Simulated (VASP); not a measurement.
# Sm4TaI (P4/mmm) in VASP: further runs

Runs on Sm4TaI. Level: PBE. Tasks: single point, relaxation of cell and atoms.

Everything below comes from runs of VASP 6.6.1. Logs are shortened: lines on timing, memory, paths and dates and some standing lists are left out, and cuts for length are marked.

### 1 The cell of the first run

Symmetry: P4/mmm, No. 123, tetragonal system. Conventional cell: a = 5.175 Å, b = 5.175 Å, c = 7.761 Å, α = 90.00°, β = 90.00°, γ = 90.00°. Sm (site symmetry 2mm) has 2 I at 3.09 Å and 5 Sm at 3.39 to 3.66 Å and 2 Ta at 3.39 Å within 4.1 Å. Ta (site symmetry 4/mmm) has 8 Sm at 3.39 Å and 2 I at 3.88 Å within 4.5 Å. Within 4.1 Å of I (site symmetry 4/mmm) lie 8 Sm at 3.09 Å and 2 Ta at 3.88 Å.

The cell was built from a structure type or drawn by symmetry, and may not be a known phase.

### 2 Single point, PBE

File INCAR:

```
  PREC = Accurate
  ENCUT = 500
  EDIFF = 1E-6
  ISMEAR = 0
  SIGMA = 0.1
  LREAL = F
  LASPH = T
  NELM = 200
  ALGO = Normal
  ISIF = 2
  LWAVE = F
  LCHARG = F
  GGA = PE
  NBANDS = 40
  GGA_COMPAT = F
  LMAXMIX = 6
```

File KPOINTS:

```
regular mesh
0
Gamma
  4 4 2
```

File POSCAR:

```
Sm4TaI
1.0
    5.1751893700      0.0000000000      0.0000000000
    0.0000000000      5.1751893700      0.0000000000
    0.0000000000      0.0000000000      7.7613770100
Sm Ta I
4 1 1
Direct
    0.0000000000      0.5000000000      0.2818692900
    0.5000000000      0.0000000000      0.2818692900
    0.0000000000      0.5000000000      0.7181307100
    0.5000000000      0.0000000000      0.7181307100
    0.5000000000      0.5000000000      0.0000000000
    0.5000000000      0.5000000000      0.5000000000
```

Potentials or basis: VASP PAW PBE potentials, release 64 (Sm_3, Ta_pv, I), 4f in core.

The run is started by

```bash
$ cat potpaw_PBE.64/Sm_3/POTCAR potpaw_PBE.64/Ta_pv/POTCAR potpaw_PBE.64/I/POTCAR > POTCAR
$ mpirun -np 1 vasp_std > vasp.out
```

OUTCAR:

```text
PREC = Accurate
   ENCUT = 500
   EDIFF = 1E-6
   ISMEAR = 0
   LREAL = F
   LASPH = T
   NELM = 200
   ISIF = 2
   GGA = PE

 ion  position               nearest neighbor table
   1  0.000  0.500  0.282-   6 3.09   6 3.09   3 3.39   5 3.39   5 3.39   2 3.66   2 3.66   2 3.66
                             2 3.66
   2  0.500  0.000  0.282-   6 3.09   6 3.09   4 3.39   5 3.39   5 3.39   1 3.66   1 3.66   1 3.66
                             1 3.66
   3  0.000  0.500  0.718-   6 3.09   6 3.09   1 3.39   5 3.39   5 3.39   4 3.66   4 3.66   4 3.66
                             4 3.66
   4  0.500  0.000  0.718-   6 3.09   6 3.09   2 3.39   5 3.39   5 3.39   3 3.66   3 3.66   3 3.66
                             3 3.66
   5  0.500  0.500  0.000-   1 3.39   2 3.39   3 3.39   4 3.39   2 3.39   4 3.39   1 3.39   3 3.39

   6  0.500  0.500  0.500-   1 3.09   2 3.09   3 3.09   4 3.09   2 3.09   4 3.09   1 3.09   3 3.09

  LATTYP: Found a simple tetragonal cell.
 ALAT       =     5.1751893700
 C/A-ratio  =     1.4997281172

  Lattice vectors:

 A1 = (   5.1751893700,   0.0000000000,   0.0000000000)
 A2 = (   0.0000000000,   5.1751893700,   0.0000000000)
 A3 = (   0.0000000000,   0.0000000000,   7.7613770100)

Analysis of symmetry for initial positions (statically):
=====================================================================
 Subroutine PRICEL returns:
 Original cell was already a primitive cell.

 Routine SETGRP: Setting up the symmetry group for a
 simple tetragonal supercell.

 Subroutine GETGRP returns: Found 16 space group operations
 (whereof 16 operations were pure point group operations)
 out of a pool of 16 trial point group operations.

The static configuration has the point symmetry D_4h.

Analysis of symmetry for dynamics (positions and initial velocities):
=====================================================================
 Subroutine PRICEL returns:
 Original cell was already a primitive cell.

 Routine SETGRP: Setting up the symmetry group for a
 simple tetragonal supercell.

 Subroutine GETGRP returns: Found 16 space group operations
 (whereof 16 operations were pure point group operations)
 out of a pool of 16 trial point group operations.

The dynamic configuration has the point symmetry D_4h.

 Subroutine INISYM returns: Found 16 space group operations
 (whereof 16 operations are pure point group operations),
 and found     1 'primitive' translations

----------------------------------------------------------------------------------------

                                     Primitive cell

  volume of cell :     207.8697

  direct lattice vectors                    reciprocal lattice vectors
     5.175189370  0.000000000  0.000000000     0.193229644  0.000000000  0.000000000
     0.000000000  5.175189370  0.000000000     0.000000000  0.193229644  0.000000000
     0.000000000  0.000000000  7.761377010     0.000000000  0.000000000  0.128843116

  length of vectors
     5.175189370  5.175189370  7.761377010     0.193229644  0.193229644  0.128843116

  position of ions in fractional coordinates (direct lattice)
     0.000000000  0.500000000  0.281869290
     0.500000000  0.000000000  0.281869290
     0.000000000  0.500000000  0.718130710
     0.500000000  0.000000000  0.718130710
     0.500000000  0.500000000  0.000000000
     0.500000000  0.500000000  0.500000000

  ion indices of the primitive-cell ions
   primitive index   ion index
                 1           1
                 2           2
                 3           3
                 4           4
                 5           5
                 6           6

----------------------------------------------------------------------------------------

 KPOINTS: regular mesh

Automatic generation of k-mesh.
 Grid dimensions read from file:
 generate k-points for:    4    4    2

 Generating k-lattice:

  Cartesian coordinates                     Fractional coordinates (reciprocal lattice)
     0.048307411  0.000000000  0.000000000     0.250000000  0.000000000  0.000000000
     0.000000000  0.048307411  0.000000000     0.000000000  0.250000000  0.000000000
     0.000000000  0.000000000  0.064421558     0.000000000  0.000000000  0.500000000

  Length of vectors
     0.048307411  0.048307411  0.064421558

  Shift w.r.t. Gamma in fractional coordinates (k-lattice)
     0.000000000  0.000000000  0.000000000

 Subroutine IBZKPT returns following result:
 ===========================================

 Found     12 irreducible k-points:

 Following reciprocal coordinates:
            Coordinates               Weight
  0.000000  0.000000  0.000000      1.000000
  0.250000  0.000000  0.000000      4.000000
  0.500000  0.000000  0.000000      2.000000
  0.250000  0.250000  0.000000      4.000000
  0.500000  0.250000  0.000000      4.000000
  0.500000  0.500000  0.000000      1.000000
  0.000000  0.000000  0.500000      1.000000
  0.250000  0.000000  0.500000      4.000000
  0.500000  0.000000  0.500000      2.000000
  0.250000  0.250000  0.500000      4.000000
  0.500000  0.250000  0.500000      4.000000
  0.500000  0.500000  0.500000      1.000000
   k-points           NKPTS =     12   k-points in BZ     NKDIM =     12   number of bands    NBANDS=     40
   number of dos      NEDOS =    301   number of ions     NIONS =      6
   total plane-waves  NPLWV =  96000
   dimension x,y,z NGX =    40 NGY =   40 NGZ =   60
   dimension x,y,z NGXF=    80 NGYF=   80 NGZF=  120
   ions per type =               4   1   1
   NGX,Y,Z   is equivalent  to a cutoff of  12.85, 12.85, 12.85 a.u.
   NGXF,Y,Z  is equivalent  to a cutoff of  25.70, 25.70, 25.70 a.u.
 SYSTEM =  unknown system
   PREC   = accura    normal or accurate (medium, high low for compatibility)
   ISTART =      0    job   : 0-new  1-cont  2-samecut
   ICHARG =      2    charge: 1-file 2-atom 10-const
   ISPIN  =      1    spin polarized calculation?
   LNONCOLLINEAR =      F non collinear calculations
   LSORBIT =      F    spin-orbit coupling
   LASPH  =      T    aspherical Exc in radial PAW
   ENCUT  =  500.0 eV  36.75 Ry    6.06 a.u.   9.44  9.44 14.15*2*pi/ulx,y,z
   NELM   =    200;   NELMIN=  2; NELMDL= -5     # of ELM steps
   EDIFF  = 0.1E-05   stopping-criterion for ELM
   LREAL  =      F    real-space projection
   EDIFFG = 0.1E-04   stopping-criterion for IOM
   NSW    =      0    number of steps for IOM
   IBRION =     -1    ionic relax: 0-MD 1-quasi-New 2-CG
   NFREE  =      0    steps in history (QN), initial steepest desc. (CG)
   ISIF   =      2    stress and relaxation
   ISYM   =      2    0-nonsym 1-usesym 2-fastsym
   POTIM  = 0.5000    time-step for ionic-motion
   TEBEG  =    0.0;   TEEND  =   0.0 temperature during run
   PSTRESS=    0.0 pullay stress
   NELECT =      62.0000    total number of electrons
   NUPDOWN=      -1.0000    fix difference up-down
   EMIN   =  10.00;   EMAX   =-10.00  energy-range for DOS
   EFERMI =   0.00;   METHOD = LEGACY
   ISMEAR =     0;   SIGMA  =   0.10  broadening in eV -4-tet -1-fermi 0-gaus
   EFERMI_NEDOS =   21; number of points for ismear=-14 and -15
   IALGO  =     38    algorithm
   IMIX   =      4    mixing-type and parameters
     AMIX     =   0.40;   BMIX     =  1.00
     AMIX_MAG =   1.60;   BMIX_MAG =  1.00
  volume/ion in A,a.u.               =      34.64       233.80
  Fermi-wavevector in a.u.,A,eV,Ry     =   1.093809  2.067000 16.278268  1.196419
  Thomas-Fermi vector in A             =   2.230102
   LORBIT       =      0    0 simple, 1 ext, 2 COOP (PROOUT), +10 PAW based schemes
   GGA     = PE    functional components
   LHFCALC =     F    Hartree Fock is set to
   AEXX    =    0.0000 exact exchange contribution
   IVDW    =     0    specifies the selected vdW correction
   LEPSILON=     F    determine dielectric tensor
   LRPA    =     F    only Hartree local field effects (RPA)
 non-spin polarized calculation
 Gauss-broadening in eV      SIGMA  =   0.10
  energy-cutoff  :      500.00
  volume of cell :      207.87
 maximum number of plane-waves:      5305
 NGX is ok and might be reduce to    40
   NGX = 19   NGY = 19   NGZ = 29

 number of electron      61.9999998 magnetization

 Free energy of the ion-electron system (eV)
  ---------------------------------------------------
  ext. energy  EPLUGINS =         0.00000000
  ---------------------------------------------------
  free energy    TOTEN  =       -28.21306202 eV

  energy without entropy =      -28.18068633  energy(sigma->0) =      -28.19687418

 E-fermi :   3.3376     XC(G=0):  -9.4151

 val. band max:        3.3307819325   @ k =   0.5000   0.2500   0.0000
 cond. band min:       3.4077391182   @ k =   0.2500   0.0000   0.5000
 fundamental gap:      0.0769571856
 Fermi energy:         3.3376111962

 k-point     1 :       0.0000    0.0000    0.0000
  band No.  band energies     occupation
      1     -37.9984      2.00000
      2     -37.9578      2.00000
      3     -37.9412      2.00000
      4     -37.9025      2.00000
      5     -31.1439      2.00000
      6     -31.1439      2.00000
[... 32 lines left out ...]
     39       5.3606      0.00000
     40       5.5964      0.00000

 k-point     2 :       0.2500    0.0000    0.0000
  band No.  band energies     occupation
      1     -37.9900      2.00000
      2     -37.9496      2.00000
      3     -37.9495      2.00000
      4     -37.9105      2.00000
      5     -31.1438      2.00000
      6     -31.1438      2.00000
[... 32 lines left out ...]
     39       5.6031      0.00000
     40       5.6054      0.00000

 k-point     3 :       0.5000    0.0000    0.0000
  band No.  band energies     occupation
      1     -37.9697      2.00000
      2     -37.9697      2.00000
      3     -37.9301      2.00000
      4     -37.9296      2.00000
      5     -31.1438      2.00000
      6     -31.1437      2.00000
[... 32 lines left out ...]
     39       4.8959      0.00000
     40       5.0110      0.00000

 k-point     4 :       0.2500    0.2500    0.0000
  band No.  band energies     occupation
      1     -37.9840      2.00000
      2     -37.9554      2.00000
      3     -37.9437      2.00000
      4     -37.9160      2.00000
      5     -31.1438      2.00000
      6     -31.1438      2.00000
[... 32 lines left out ...]
     39       5.1223      0.00000
     40       5.1657      0.00000

 k-point     5 :       0.5000    0.2500    0.0000
  band No.  band energies     occupation
      1     -37.9696      2.00000
      2     -37.9696      2.00000
      3     -37.9298      2.00000
      4     -37.9296      2.00000
      5     -31.1438      2.00000
      6     -31.1437      2.00000
[... 32 lines left out ...]
     39       5.0435      0.00000
     40       5.2964      0.00000

 k-point     6 :       0.5000    0.5000    0.0000
  band No.  band energies     occupation
      1     -37.9695      2.00000
      2     -37.9695      2.00000
      3     -37.9295      2.00000
      4     -37.9295      2.00000
      5     -31.1437      2.00000
      6     -31.1437      2.00000
[... 32 lines left out ...]
     39       5.3462      0.00000
     40       5.3462      0.00000

 k-point     7 :       0.0000    0.0000    0.5000
  band No.  band energies     occupation
      1     -37.9976      2.00000
      2     -37.9586      2.00000
      3     -37.9401      2.00000
      4     -37.9036      2.00000
      5     -31.1439      2.00000
      6     -31.1439      2.00000
[... 32 lines left out ...]
     39       4.9971      0.00000
     40       5.1269      0.00000

 k-point     8 :       0.2500    0.0000    0.5000
  band No.  band energies     occupation
      1     -37.9891      2.00000
      2     -37.9505      2.00000
      3     -37.9484      2.00000
      4     -37.9116      2.00000
      5     -31.1438      2.00000
      6     -31.1438      2.00000
[... 32 lines left out ...]
     39       4.9119      0.00000
     40       5.0352      0.00000

 k-point     9 :       0.5000    0.0000    0.5000
  band No.  band energies     occupation
      1     -37.9688      2.00000
      2     -37.9684      2.00000
      3     -37.9310      2.00000
      4     -37.9310      2.00000
      5     -31.1438      2.00000
      6     -31.1437      2.00000
[... 32 lines left out ...]
     39       4.9726      0.00000
     40       5.0350      0.00000

 k-point    10 :       0.2500    0.2500    0.5000
  band No.  band energies     occupation
      1     -37.9830      2.00000
      2     -37.9542      2.00000
      3     -37.9447      2.00000
      4     -37.9172      2.00000
      5     -31.1438      2.00000
      6     -31.1438      2.00000
[... 32 lines left out ...]
     39       4.9949      0.00000
     40       5.2027      0.00000

 k-point    11 :       0.5000    0.2500    0.5000
  band No.  band energies     occupation
      1     -37.9685      2.00000
      2     -37.9683      2.00000
      3     -37.9309      2.00000
      4     -37.9309      2.00000
      5     -31.1437      2.00000
      6     -31.1437      2.00000
[... 32 lines left out ...]
     39       4.8494      0.00000
     40       5.1657      0.00000

 k-point    12 :       0.5000    0.5000    0.5000
  band No.  band energies     occupation
      1     -37.9682      2.00000
      2     -37.9682      2.00000
      3     -37.9308      2.00000
      4     -37.9308      2.00000
      5     -31.1437      2.00000
      6     -31.1437      2.00000
[... 32 lines left out ...]
     39       4.5750      0.00000
     40       4.7941      0.00000

------------------------ aborting loop because EDIFF is reached ----------------------------------------

  FORCE on cell =-STRESS in cart. coord.  units (eV):
  Direction    XX          YY          ZZ          XY          YZ          ZX
  --------------------------------------------------------------------------------------
  -------------------------------------------------------------------------------------
  Total        0.0162591      0.0162591     -2.4100523      0.0000000     -0.0000000      0.0000000
  in kB        0.1253185      0.1253185    -18.5757255      0.0000000     -0.0000000      0.0000000
  external PRESSURE =      -6.1083629 kB  Pullay stress =       0.0000000 kB

 VOLUME and BASIS-vectors are now :
 -----------------------------------------------------------------------------
  energy-cutoff  :      500.00
  volume of cell :      207.87
      direct lattice vectors                 reciprocal lattice vectors
     5.175189370  0.000000000  0.000000000     0.193229644  0.000000000  0.000000000
     0.000000000  5.175189370  0.000000000     0.000000000  0.193229644  0.000000000
     0.000000000  0.000000000  7.761377010     0.000000000  0.000000000  0.128843116

 POSITION                                       TOTAL-FORCE (eV/Angst)
 -----------------------------------------------------------------------------------
      0.00000      2.58759      2.18769         0.000000     -0.000000     -1.770853
      2.58759      0.00000      2.18769         0.000000      0.000000     -1.770853
      0.00000      2.58759      5.57368         0.000000      0.000000      1.770853
      2.58759      0.00000      5.57368        -0.000000      0.000000      1.770853
      2.58759      2.58759      0.00000         0.000000      0.000000     -0.000000
      2.58759      2.58759      3.88069         0.000000      0.000000     -0.000000
 -----------------------------------------------------------------------------------
    total drift:                               -0.000000      0.000000     -0.000000

  FREE ENERGIE OF THE ION-ELECTRON SYSTEM (eV)
  ---------------------------------------------------
  free  energy   TOTEN  =       -28.2130620197 eV

  energy  without entropy=      -28.1806863348  energy(sigma->0) =      -28.19687418
```

Run time: 1.9 min. Hardware: 1 thread of Intel Xeon Platinum 8259CL at 2.50GHz (Skylake/Cascade Lake), shared host; peak memory 0.34 GiB.

What came out:

| Quantity | Value |
| --- | --- |
| Free energy | -28.2131 eV |
| Pressure | -0.6 GPa |
| Largest force | 1.771 eV/Å |
| Band gap on the k mesh | zero (bands 31 and 32 overlap by 0.24 eV) |

Forces in eV/Å, atoms in the order of the input:
```
Sm   0.000  0.000 -1.771
Sm   0.000  0.000 -1.771
Sm   0.000  0.000  1.771
Sm   0.000  0.000  1.771
Ta   0.000  0.000  0.000
I    0.000  0.000  0.000
```

Stress tensor (GPa, compression positive):
```
 0.01  0.00  0.00
 0.00  0.01  0.00
 0.00  0.00 -1.86
```

Caveat: the k points lie up to 0.40 Å⁻¹ apart; spin-orbit coupling is left out, which moves the levels of the heavy elements; the 4f electrons are frozen in the core, so they carry no moment and show no levels; the run has no spin polarisation; forces of over 1 eV/Å act on the atoms, so gaps and moduli don't describe the material at rest.

[end of part 1 of 2]
